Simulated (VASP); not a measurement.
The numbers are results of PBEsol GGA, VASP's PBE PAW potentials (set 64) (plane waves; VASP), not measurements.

The input files of a VASP run:

File POSCAR:
```
SnO2
1
    5.7587630000     0.0000000000     0.0000000000
   -1.7958070000     5.4716010000     0.0000000000
    0.0000000000     0.0000000000    20.7093000000
Sn O
6 12
Direct
  0.6526110000   0.3473890000   0.3380120000
  0.2714670000   0.7285330000   0.3941030000
  0.8903230000   0.1096770000   0.4501890000
  0.5091780000   0.4908220000   0.5062800000
  0.1280340000   0.8719660000   0.5623660000
  0.7468900000   0.2531100000   0.6184560000
  0.9585810000   0.6533590000   0.3380120000
  0.3466410000   0.0414190000   0.3380120000
  0.6696830000   0.3303170000   0.4376340000
  0.8732510000   0.1267490000   0.3505670000
  0.1962930000   0.4156470000   0.4501890000
  0.5843530000   0.8037070000   0.4501890000
  0.9073950000   0.0926050000   0.5498110000
  0.1109620000   0.8890380000   0.4627490000
  0.4340040000   0.1779360000   0.5623660000
  0.8220640000   0.5659960000   0.5623660000
  0.1451060000   0.8548940000   0.6619880000
  0.3486740000   0.6513260000   0.5749250000
```

### KPOINTS
```
Automatic
0
G
6 6 1
```

INCAR:
```
SYSTEM = SnO2
PREC = Accurate
ENCUT = 400
EDIFF = 1E-6
NELM = 100
ALGO = Normal
LREAL = Auto
LASPH = .TRUE.
ISMEAR = -1
SIGMA = 0.1
GGA = PS
LMAXMIX = 4
LWAVE = .FALSE.
LCHARG = .FALSE.
ISIF = 2
NEDOS = 601
LORBIT = 11
```

POTCAR, in this order: Sn_d O (PBE.64 set). Program: vasp_std.

The cell holds a wide vacuum, so values per volume refer to the whole cell. Gaps are read on the run's mesh, which can miss a band edge. Unless said otherwise, spin-orbit coupling is left out, though it shifts the bands of the heavy elements here.

Task: Estimate the energy per atom (σ→0), largest force, band gap (on the k-mesh).

Result: 
- energy per atom (σ→0): -5.957 eV/atom
- band gap (on the k-mesh): none (metal, semimetal or under 0.01 eV)
- largest force: 3.077 eV/Å

OSZICAR:
```
...
DAV:  28    -0.107448008687E+03   -0.60527E-04   -0.66883E-06  1892   0.142E-02    0.284E-03
DAV:  29    -0.107448052719E+03   -0.44032E-04   -0.32783E-06  1954   0.696E-03    0.347E-03
DAV:  30    -0.107448072132E+03   -0.19414E-04   -0.91113E-07  1788   0.572E-03    0.158E-03
DAV:  31    -0.107448086147E+03   -0.14015E-04   -0.80877E-07  1751   0.388E-03    0.116E-03
DAV:  32    -0.107448090154E+03   -0.40071E-05   -0.31079E-07  1644   0.424E-03    0.137E-03
DAV:  33    -0.107448092838E+03   -0.26833E-05   -0.25889E-07  1620   0.258E-03    0.688E-04
DAV:  34    -0.107448093539E+03   -0.70145E-06   -0.92367E-08  1660   0.138E-03
   1 F= -.10744809E+03 E0= -.10723284E+03  d E =-.430502E+00
```

The cell is an unrelaxed slab cut from bulk rutile SnO2, with vacuum, run without spin polarisation. The large force and the missing gap belong to this slab with its undercoordinated surface atoms, not to bulk SnO2, which is a wide-gap semiconductor.
